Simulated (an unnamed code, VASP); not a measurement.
# H89C3S3O52F9: VASP beside the unnamed code

One calculation is typed for both programs; each brings its own data sets. How far apart do they land? The structure shown is the end of the unnamed-code relaxation below.

Calculated with the unnamed code; plane waves, with VASP 6.6.1 beside it; PBE with D3(BJ).

**1. Starting point**

The cell holds 156 atoms: 52 O, 3 S, 3 C, 9 F and 89 H. Cell: a = 11.825 Å, b = 11.825 Å, c = 11.825 Å, α = 90.0°, β = 90.0°, γ = 90.0°. The cell carries charge +1.

**2. The unnamed code: relaxation, PBE with D3(BJ)**

The unnamed code runs on its default PAW (the set named soft_2) files.

This run makes the geometry at which the two programs are then compared.

The input, input.yaml:

```yaml
crystal:
  lattice:
    - [11.82524, 0.0, 0.0]
    - [0.0, 11.82524, 0.0]
    - [0.0, 0.0, 11.82524]
  atoms:
    - { symbol: O, position: [0.78852, 0.29748, 0.51932] }
    - { symbol: S, position: [0.81838, 0.20393, 0.59664] }
    - { symbol: O, position: [0.80851, 0.2362, 0.71754] }
    - { symbol: O, position: [0.91919, 0.14101, 0.56745] }
    - { symbol: C, position: [0.697, 0.10402, 0.57671] }
    - { symbol: F, position: [0.59932, 0.15279, 0.60929] }
    - { symbol: F, position: [0.71323, 0.00986, 0.64119] }
    - { symbol: F, position: [0.68816, 0.07212, 0.46897] }
    - { symbol: O, position: [0.28422, 0.53417, 0.51563] }
    - { symbol: S, position: [0.22985, 0.43452, 0.56601] }
    - { symbol: O, position: [0.10633, 0.43269, 0.55881] }
    - { symbol: O, position: [0.27434, 0.40737, 0.68011] }
    - { symbol: C, position: [0.2766, 0.31117, 0.47766] }
    - { symbol: F, position: [0.2322, 0.21576, 0.51942] }
    - { symbol: F, position: [0.38995, 0.30336, 0.47926] }
    - { symbol: F, position: [0.24167, 0.32553, 0.37071] }
    - { symbol: O, position: [0.52395, 0.73716, 0.25656] }
    - { symbol: S, position: [0.43838, 0.81303, 0.20735] }
    - { symbol: O, position: [0.33616, 0.82873, 0.27484] }
    - { symbol: O, position: [0.41698, 0.7905, 0.08609] }
    - { symbol: C, position: [0.50771, 0.95706, 0.20658] }
    - { symbol: F, position: [0.49947, 0.00505, 0.30879] }
    - { symbol: F, position: [0.4567, 0.02421, 0.13018] }
    - { symbol: F, position: [0.61787, 0.9479, 0.17907] }
    - { symbol: O, position: [0.13456, 0.66709, 0.37828] }
    - { symbol: H, position: [0.18524, 0.62658, 0.42977] }
    - { symbol: H, position: [0.02384, 0.65855, 0.40602] }
    - { symbol: H, position: [0.15155, 0.63569, 0.29965] }
    - { symbol: O, position: [0.96496, 0.12763, 0.25008] }
    - { symbol: H, position: [0.95499, 0.04147, 0.23212] }
[... 120 atom lines left out ...]
    - { symbol: O, position: [0.7587, 0.12583, 0.0298] }
    - { symbol: H, position: [0.83012, 0.12761, 0.98723] }
    - { symbol: H, position: [0.7066, 0.08447, 0.9776] }
    - { symbol: O, position: [0.78856, 0.60209, 0.27688] }
    - { symbol: H, position: [0.81433, 0.61741, 0.1991] }
    - { symbol: H, position: [0.75791, 0.52424, 0.2705] }
total_charge: 1
kpoints:
  mp_grid: { grid: [1, 1, 1] }
hamiltonian:
  xc: pbe
  dispersion: d3bj
scf:
  occupations: { method: fermi_dirac, width: 0.01 }
  lower_state_search: "off"
output:
  forces: true
magnetization:
  spin_polarized: true
  initial_magnetization: 1
relax:
  f_tol: 0.05
  max_steps: 90
```

Started as:

```sh
dft run input.yaml --threads 4 --pin off --max-ram 8192MiB --backend cpu --events-out ev --progress --plain --runs-dir out
```

Numbers of over 12 decimals in the logs are rounded to 6 here.

Output:

```text
Engine: dft, x86_64-unknown-linux-gnu
Pseudopotentials: kind: paw
Pseudopotential: O, paw, valence charge 6, recommended cutoff 420 eV (normal), O.paw
Pseudopotential: S, paw, valence charge 6, recommended cutoff 420 eV (normal), S.paw
Pseudopotential: C, paw, valence charge 4, recommended cutoff 420 eV (normal), C.paw
Pseudopotential: F, paw, valence charge 7, recommended cutoff 420 eV (normal), F.paw
Pseudopotential: H, paw, valence charge 1, recommended cutoff 420 eV (normal), H.paw
Functional definition: PBE
  parameter kappa = 0.804
  parameter beta = 0.066725
  exchange = pbe_x(kappa = kappa, mu = beta*pi^2/3)
  correlation = pbe_c(beta = beta)
Crystal: 156 atoms, lattice volume = 1653.598 Å³
Basis set: ecut = 420 eV, 32423 PW (Γ), exchange–correlation on 160×160×160 points (8 copies of the dense FFT grid, shifted against one another)
Bands: 403, of which v1, the nominal top of the filled ones, is band 247 counted from 1 (246 counted from 0)
Symmetry: 1 space group operations
Space group: P1 (ITA 1), of the structure as read, at distance tolerance 1.2e-4 Å
Magnetic group: BNS 1.1 (UNI 1), of the structure as read, at distance tolerance 1.2e-4 Å
k-points: 1
Non-local potential: O, projectors of the file, l = 0: 2, l = 1: 2, l = 2: 1
Non-local potential: S, projectors of the file, l = 0: 2, l = 1: 2, l = 2: 2
Non-local potential: C, projectors of the file, l = 0: 2, l = 1: 2, l = 2: 1
Non-local potential: F, projectors of the file, l = 0: 2, l = 1: 2, l = 2: 1
Non-local potential: H, projectors of the file, l = 0: 2, l = 1: 1
PAW form: soft (Blöchl's): semilocal exchange-correlation on the pseudo side does not see the compensation charge
PAW one-centre angular grid: O, 110 points (default); XC on 64 Gauss nodes
PAW one-centre angular grid: S, 110 points (default); XC on 64 Gauss nodes
PAW one-centre angular grid: C, 110 points (default); XC on 64 Gauss nodes
PAW one-centre angular grid: F, 110 points (default); XC on 64 Gauss nodes
PAW one-centre angular grid: H, 110 points (default); XC on 64 Gauss nodes
Starting moments: Σ|m| = 1 μB on 156 of 156 sites
Initial wavefunctions: pseudopotential atomic-orbital guess
Functional: x = pbe(κ = 0.804, μ = 0.219515), c = pbe(β = 0.066725)
SCF iter   1: F=—  HF=-41735.553770 eV  |F-HF|=—  |Δ(HF+E_count)|=         —  Δρ=6.17e-2 (↑6.12e-2 ↓6.17e-2)  dr2=2.18e2  dr2_m=1.40e-1  M=1.000 μB ∫|m|=1.046 μB  β_m=1.00  ethr=3.10e-3  ⟨swp⟩=6.0  Hψ=3742  notcnv=0  defer=24
preconditioner: auto → Resta (q_TF=auto, 2.230 Å⁻¹)  ε∞=2.1  [insulator: Δε(μ)=0.024 eV  Ē_g=19.496 eV  σ=0.010 eV  W_gap=0.53  n_scr=304 (ndim 8)  ℏωp=20.2 eV  f_vac=0.204  D(μ)=36.47/eV (n_scr^D=250)  ε∞_Penn≈2.1]
spin=Collinear: Resta preconditioning applied to the charge; magnetization (m = ρ↑ − ρ↓) channel mixes plain (no charge-response kernel on spin).
SCF iter   2: F=—  HF=-41681.262429 eV  |F-HF|=—  |Δ(HF+E_count)|=         —  Δρ=2.85e-2 (↑2.78e-2 ↓2.85e-2)  dr2=4.27e1  dr2_m=1.28e-1  M=0.136 μB ∫|m|=0.256 μB  β_m=0.30  ethr=3.10e-3  ⟨swp⟩=3.0  Hψ=1429  notcnv=0  defer=299
Mixer restart at iter 2: flushing history
preconditioner: auto → none  [metal: Δε(μ)=0.005 eV  Ē_g=18.372 eV  σ=0.010 eV  W_gap=0.14  n_scr=304 (ndim 8)  ℏωp=19.9 eV  f_vac=0.218  D(μ)=49.07/eV (n_scr^D=364)]
SCF iter   3: F=—  HF=-41673.542219 eV  |F-HF|=—  |Δ(HF+E_count)|=    7.72e0  Δρ=1.99e-2 (↑1.81e-2 ↓1.99e-2)  dr2=1.48e1  dr2_m=1.73e-1  M=0.567 μB ∫|m|=0.641 μB  β_m=0.30  ethr=3.10e-3  ⟨swp⟩=4.0  Hψ=1422  notcnv=0  defer=298
SCF iter   4: F=—  HF=-41672.497006 eV  |F-HF|=—  |Δ(HF+E_count)|=    1.05e0  Δρ=1.48e-2 (↑1.39e-2 ↓1.48e-2)  dr2=8.66e0  dr2_m=4.86e-2  M=0.029 μB ∫|m|=0.129 μB  β_m=0.30  ethr=3.01e-3  ⟨swp⟩=3.0  Hψ=1042  notcnv=0  defer=302
SCF iter   5: F=—  HF=-41672.319734 eV  |F-HF|=—  |Δ(HF+E_count)|=   1.77e-1  Δρ=1.25e-2 (↑9.21e-3 ↓1.25e-2)  dr2=6.99e0  dr2_m=1.31e-1  M=0.502 μB ∫|m|=0.575 μB  β_m=0.30  ethr=1.76e-3  ⟨swp⟩=4.0  Hψ=1921  notcnv=0  defer=304
SCF iter   6: F=—  HF=-41671.931445 eV  |F-HF|=—  |Δ(HF+E_count)|=   3.88e-1  Δρ=9.60e-3 (↑8.83e-3 ↓9.60e-3)  dr2=7.19e0  dr2_m=2.34e-2  M=0.016 μB ∫|m|=0.105 μB  β_m=0.30  ethr=1.42e-3  ⟨swp⟩=4.0  Hψ=987  notcnv=0  defer=304
SCF iter   7: F=—  HF=-41671.729345 eV  |F-HF|=—  |Δ(HF+E_count)|=   2.02e-1  Δρ=7.98e-3 (↑7.38e-3 ↓7.98e-3)  dr2=5.01e0  dr2_m=1.26e-2  M=0.033 μB ∫|m|=0.101 μB  β_m=0.30  ethr=1.42e-3  ⟨swp⟩=3.0  Hψ=1290  notcnv=0  defer=298
SCF iter   8: F=—  HF=-41671.837868 eV  |F-HF|=—  |Δ(HF+E_count)|=   1.09e-1  Δρ=7.13e-3 (↑5.81e-3 ↓7.13e-3)  dr2=3.72e0  dr2_m=1.53e-2  M=0.237 μB ∫|m|=0.281 μB  β_m=0.30  ethr=1.02e-3  ⟨swp⟩=3.0  Hψ=1004  notcnv=0  defer=298
SCF iter   9: F=—  HF=-41671.688664 eV  |F-HF|=—  |Δ(HF+E_count)|=   1.49e-1  Δρ=8.71e-3 (↑3.77e-3 ↓8.71e-3)  dr2=3.39e0  dr2_m=1.75e-1  M=0.799 μB ∫|m|=0.834 μB  β_m=0.30  ethr=7.55e-4  ⟨swp⟩=2.0  Hψ=1040  notcnv=0  defer=298
[...]
- { symbol: H, position: [0.249532, 0.526698, 0.180261] }
    - { symbol: H, position: [0.112912, 0.523128, 0.177826] }
    - { symbol: O, position: [0.863622, 0.921387, 0.843602] }
    - { symbol: H, position: [0.904539, 0.992715, 0.852268] }
    - { symbol: H, position: [0.915508, 0.868437, 0.803823] }
    - { symbol: O, position: [0.018817, 0.777621, 0.750122] }
    - { symbol: H, position: [0.000452982, 0.697319, 0.732550] }
    - { symbol: H, position: [0.035464, 0.818733, 0.677601] }
    - { symbol: O, position: [0.637719, 0.817103, 0.453130] }
    - { symbol: H, position: [0.604895, 0.785926, 0.383535] }
    - { symbol: H, position: [0.571858, 0.855565, 0.491469] }
    - { symbol: O, position: [0.516293, 0.401552, 0.727099] }
    - { symbol: H, position: [0.559736, 0.422305, 0.658784] }
    - { symbol: H, position: [0.437172, 0.408577, 0.703989] }
    - { symbol: O, position: [0.360788, 0.445895, 0.149872] }
    - { symbol: H, position: [0.405698, 0.487648, 0.091462] }
    - { symbol: H, position: [0.317988, 0.389441, 0.105065] }
    - { symbol: O, position: [0.685714, 0.391590, 0.244426] }
    - { symbol: H, position: [0.615199, 0.423331, 0.277480] }
    - { symbol: H, position: [0.663154, 0.372275, 0.165806] }
    - { symbol: O, position: [0.868938, 0.872603, 0.426813] }
    - { symbol: H, position: [0.887525, 0.893081, 0.347288] }
    - { symbol: H, position: [0.785793, 0.874657, 0.433380] }
    - { symbol: O, position: [0.601662, 0.825521, 0.943488] }
    - { symbol: H, position: [0.599606, 0.906190, 0.918646] }
    - { symbol: H, position: [0.535342, 0.815608, 0.992480] }
    - { symbol: O, position: [0.505375, 0.224691, 0.867379] }
    - { symbol: H, position: [0.522122, 0.283637, 0.809060] }
    - { symbol: H, position: [0.422931, 0.211556, 0.857648] }
    - { symbol: O, position: [0.061482, 0.916589, 0.580350] }
    - { symbol: H, position: [0.080489, 0.983520, 0.625305] }
    - { symbol: H, position: [0.994729, 0.936349, 0.535584] }
    - { symbol: O, position: [0.623384, 0.466478, 0.526659] }
    - { symbol: H, position: [0.679906, 0.406811, 0.513678] }
    - { symbol: H, position: [0.572350, 0.468401, 0.460387] }
    - { symbol: O, position: [0.625725, 0.037904, 0.875073] }
[...]
- { symbol: O, position: [0.376230, 0.712060, 0.664805] }
[...]
- { symbol: O, position: [0.982208, 0.552448, 0.727872] }
[...]
- { symbol: O, position: [0.288291, 0.592592, 0.842598] }
[...]
- { symbol: O, position: [0.586341, 0.688595, 0.762227] }
[...]
- { symbol: O, position: [0.815247, 0.829464, 0.039459] }
[...]
- { symbol: O, position: [0.499459, 0.496967, 0.329263] }
[...]
- { symbol: O, position: [0.872108, 0.609821, 0.050513] }
[...]
- { symbol: O, position: [0.087247, 0.528597, 0.925809] }
[...]
- { symbol: O, position: [0.467422, 0.572468, 0.992592] }
[...]
- { symbol: O, position: [0.776653, 0.470902, 0.736951] }
[...]
- { symbol: O, position: [0.922095, 0.663689, 0.429427] }
[...]
- { symbol: O, position: [0.950518, 0.145780, 0.882817] }
[...]
- { symbol: O, position: [0.167902, 0.844888, 0.901091] }
[...]
- { symbol: O, position: [0.693323, 0.516146, 0.941563] }
[...]
- { symbol: O, position: [0.139054, 0.048757, 0.779952] }
[...]
- { symbol: O, position: [0.990577, 0.448096, 0.165147] }
[...]
- { symbol: O, position: [0.955359, 0.405649, 0.379909] }
    - { symbol: H, position: [0.896201, 0.363301, 0.419576] }
    - { symbol: H, position: [0.015885, 0.415087, 0.435461] }
    - { symbol: O, position: [0.215246, 0.338649, 0.00351745] }
    - { symbol: H, position: [0.240233, 0.293964, 0.935895] }
    - { symbol: H, position: [0.172269, 0.403983, 0.973671] }
    - { symbol: O, position: [0.762333, 0.122731, 0.033491] }
    - { symbol: H, position: [0.833278, 0.126106, 0.990296] }
    - { symbol: H, position: [0.710167, 0.081596, 0.981059] }
    - { symbol: O, position: [0.786466, 0.599651, 0.274147] }
    - { symbol: H, position: [0.812874, 0.616234, 0.196653] }
    - { symbol: H, position: [0.756937, 0.521167, 0.267607] }
```

Run time: 10 min. Hardware: 4 threads of Intel Xeon Platinum 8488C (Sapphire Rapids), shared host; peak memory 3.6 GiB.

In the SCF lines HF is the Harris–Foulkes energy and dr2 the Hartree energy of the density residual, in eV; the loop may stop once dr2 is under the threshold and the program's other checks hold. Hψ counts applications of the Hamiltonian.

**3. VASP: single point, PBE with D3(BJ)**

The same cell, functional, mesh and smearing now go to VASP, with its own data sets.

Lines of VASP's logs that name or quote its potential files are left out.

The input, INCAR:

```
SYSTEM = H89C3S3O52F9
PREC = Accurate
ENCUT = 520
EDIFF = 1E-06
NELM = 200
ISMEAR = -1
SIGMA = 0.01
LREAL = Auto
ALGO = Normal
GGA = PE
IVDW = 12
NELECT = 493
NBANDS = 355
ISPIN = 2
MAGMOM = 0.04 0.04 0.05 0 0 0 0.03 0.04 0.02 0.03 0 0 0.05 0 0 0 0.07 0 0 0 0.01 0 0 0 0 0 0.02 0 0 0 0.01 0 0 0 0 0 0 0 0.03 0 0 0 0 0 0 0 0 0 0.01 0 0 0 -0 -0 -0 -0 0 -0 -0 -0 -0 0 0 0 -0 -0 0 -0 -0 -0 -0 -0 -0 0 -0 -0 -0 -0 -0 -0 0 -0 0 0 -0 -0 -0 -0 -0 -0 -0 -0 -0 -0 0 -0 -0 -0 -0 -0 0 0 -0 -0 -0 -0 -0 0 -0 0 -0 0 -0 -0 -0 -0 -0 0 -0 -0 -0 -0 -0 -0 -0 0 -0 -0 -0 -0 0 -0 0 0 -0 -0 0 0 -0 0 0 -0 -0 0 -0 -0 -0 -0 -0 -0 -0 -0 -0 0 -0 -0
LORBIT = 11
LWAVE = .FALSE.
LCHARG = .FALSE.
ISIF = 2
LASPH = .TRUE.
GGA_COMPAT = .FALSE.
```

The input, POSCAR:

```
H89C3S3O52F9
1.0
   11.8252400000      0.0000000000      0.0000000000
    0.0000000000     11.8252400000      0.0000000000
    0.0000000000      0.0000000000     11.8252400000
O S C F H
52 3 3 9 89
Direct
    0.7911800000      0.2985500000      0.5143600000
    0.8131600000      0.2363200000      0.7116300000
    0.9158400000      0.1369700000      0.5592100000
    0.2873300000      0.5383800000      0.5200200000
    0.1101900000      0.4354000000      0.5628000000
    0.2789000000      0.4097300000      0.6832200000
    0.4986900000      0.7387300000      0.2731400000
    0.3070800000      0.8216300000      0.2566400000
    0.4196100000      0.7841500000      0.0856300000
    0.1313400000      0.6650200000      0.3885400000
    0.9741500000      0.1258700000      0.2476700000
    0.7038400000      0.6637100000      0.5927400000
    0.1110200000      0.8047500000      0.1235200000
    0.2798200000      0.2181700000      0.8234900000
    0.4587900000      0.9048400000      0.5594800000
    0.7709300000      0.1755000000      0.2601600000
    0.1794100000      0.5729100000      0.1947200000
    0.8636200000      0.9213900000      0.8436000000
    0.0188200000      0.7776200000      0.7501200000
    0.6377200000      0.8171000000      0.4531300000
    0.5162900000      0.4015500000      0.7271000000
    0.3607900000      0.4459000000      0.1498700000
    0.6857100000      0.3915900000      0.2444300000
    0.8689400000      0.8726000000      0.4268100000
    0.6016600000      0.8255200000      0.9434900000
    0.5053800000      0.2246900000      0.8673800000
    0.0614800000      0.9165900000      0.5803500000
    0.6233800000      0.4664800000      0.5266600000
    0.6257300000      0.0379000000      0.8750700000
    0.3762300000      0.7120600000      0.6648000000
[... 120 atom lines left out ...]
    0.2402300000      0.2939600000      0.9358900000
    0.1722700000      0.4039800000      0.9736700000
    0.8332800000      0.1261100000      0.9903000000
    0.7101700000      0.0816000000      0.9810600000
    0.8128700000      0.6162300000      0.1966500000
    0.7569400000      0.5211700000      0.2676100000
```

The input, KPOINTS:

```
Automatic mesh
0
Gamma
1 1 1
0 0 0
```

PAW data sets: O, S, C, F and H (PBE family, release 64).

Started as:

```sh
export OMP_NUM_THREADS=3
mpirun -np 1 vasp_gam
```

Output:

```text
[banner, memory and clock lines left out]
running    1 mpi-ranks, on    1 nodes
[...]
Offloading initialized ...    1 GPUs detected
[...]
LDA part: xc-table for (Slater+PW92), standard interpolation
 POSCAR, INCAR and KPOINTS ok, starting setup
[...]
entering main loop
       N       E                     dE             d eps       ncg     rms          rms(c)
DAV:   1     0.423886878480E+04    0.42389E+04   -0.27985E+05  1484   0.131E+03
DAV:   2    -0.434553646797E+03   -0.46734E+04   -0.44933E+04  1738   0.332E+02
DAV:   3    -0.843531638246E+03   -0.40898E+03   -0.40597E+03  1744   0.103E+02
DAV:   4    -0.850666130398E+03   -0.71345E+01   -0.71053E+01  1768   0.149E+01
DAV:   5    -0.850815404933E+03   -0.14927E+00   -0.14913E+00  1768   0.201E+00BRMIX: very serious problems
 the old and the new charge density differ
 old charge density:   494.00000 new  493.00000
    0.829E+01
DAV:   6    -0.780423795967E+03    0.70392E+02   -0.24631E+02  1712   0.273E+01    0.417E+01
DAV:   7    -0.780819558599E+03   -0.39576E+00   -0.36814E+01  1832   0.913E+00    0.190E+01
DAV:   8    -0.780516631479E+03    0.30293E+00   -0.24243E+01  2064   0.652E+00    0.114E+01
DAV:   9    -0.780144839582E+03    0.37179E+00   -0.88078E+00  1976   0.407E+00    0.721E+00
[...]
DAV:  42    -0.779628413839E+03   -0.52039E-05   -0.73149E-06  1344   0.459E-03    0.130E-02
DAV:  43    -0.779628416054E+03   -0.22144E-05   -0.22199E-06  1064   0.249E-03    0.124E-02
DAV:  44    -0.779628416047E+03    0.66466E-08   -0.12810E-06  1120   0.192E-03
   1 F= -.78581833E+03 E0= -.78581110E+03  d E =-.144673E-01  mag=     0.2909
```

Parts of OUTCAR (step 3):

```text
 magnetization (x)
# of ion       s       p       d       tot
------------------------------------------
    1       -0.001  -0.050   0.000  -0.051
    2       -0.000  -0.043   0.000  -0.044
    3       -0.001  -0.062   0.000  -0.063
    4       -0.000  -0.000   0.000  -0.000
    5       -0.000  -0.000   0.000  -0.000
    6       -0.000  -0.000   0.000  -0.000
[...]
154       -0.000  -0.000   0.000  -0.000
  155       -0.000   0.000   0.000  -0.000
  156       -0.000   0.000   0.000  -0.000
--------------------------------------------------
tot         -0.005   0.240   0.000   0.235
```

The run ends at a pressure of -0.40 GPa, with forces up to 0.44 eV/Å.

**4. Side by side**

Known differences besides the potentials themselves: VASP starts from the moments at which the unnamed code ended; the cutoff is 420 eV in the unnamed code and 520 eV in VASP (PREC = Accurate, projectors in real space); site moments are counted in spheres of each program's own size. Total energies have different zeros and are not compared.

Both answers:

| quantity | unnamed code | VASP | difference |
| --- | --- | --- | --- |
| total moment (μB) | 1.00 | 0.29 | +0.71 |
| moment on O17 (μB) | 0.07 | 0.15 | -0.08 |
| moment on O13 (μB) | 0.05 | 0.12 | -0.07 |
| moment on O10 (μB) | 0.03 | 0.07 | -0.04 |
| moment on O3 (μB) | 0.05 | -0.06 | +0.12 |
| moment on O39 (μB) | 0.03 | -0.06 | +0.09 |
| moment on O1 (μB) | 0.04 | -0.05 | +0.09 |

Forces on 8 of the 156 atoms, those with the largest forces and the largest differences (eV/Å; atoms numbered as in POSCAR):

| atom | unnamed code x, y, z | VASP x, y, z |
| --- | --- | --- |
| C56 | -0.003, -0.008, 0.007 | 0.329, 0.217, 0.064 |
| F59 | 0.004, -0.003, 0.000 | -0.345, 0.194, 0.140 |
| F61 | -0.004, 0.005, 0.001 | -0.056, -0.108, -0.420 |
| F62 | 0.000, 0.001, -0.003 | -0.170, -0.346, 0.155 |
| F63 | 0.000, -0.002, -0.001 | 0.419, -0.028, 0.013 |
| F64 | 0.002, 0.000, 0.000 | -0.128, 0.068, -0.388 |
| F65 | 0.012, -0.010, -0.013 | -0.047, 0.146, 0.368 |
| F66 | 0.002, -0.013, 0.019 | -0.189, 0.229, -0.265 |

The forces differ by 88 meV/Å r.m.s., where the r.m.s. force is 0.006 eV/Å in the unnamed code and 0.087 eV/Å in VASP: the atoms lie near their places of rest in the unnamed code, so a percentage would say little (all taken over all components). The cell carries a charge of +1 e against a uniform background, so its pressure also hangs on how the neutralising background is counted, and in a defect's cell a gap may be the spacing between its levels.

**5. Results**

| Item | Value |
| --- | --- |
| r.m.s. force difference (single point, PBE with D3(BJ)) | 88 meV/Å |

**Reading.** The r.m.s. force difference is 88 meV/Å (single point, PBE with D3(BJ)), beyond the 12 meV/Å picked in this series as the mark of a large difference. What causes the difference of the single point, PBE with D3(BJ) pair stays open here. VASP runs on this material, other cells and data sets included, that failed, so that no pair exists: single point, PBE (timeout). How closely two codes agree says nothing of how well the functional describes the real material.

[Lines on the potential files, build, host, timing and source positions are cut from VASP's logs without a mark.]

[Logs are printed without paths, hosts, clocks, repeated set-up lines and the standing remarks that a program may print on its own settings, such as how far it seeks lower states.]

[Hosts, paths, dates, database ids (printed as entryN), source tags and the programs' standing remarks are cut or masked in the printed files.]

[VASP runs that did not converge can be left out without a line of their own.]
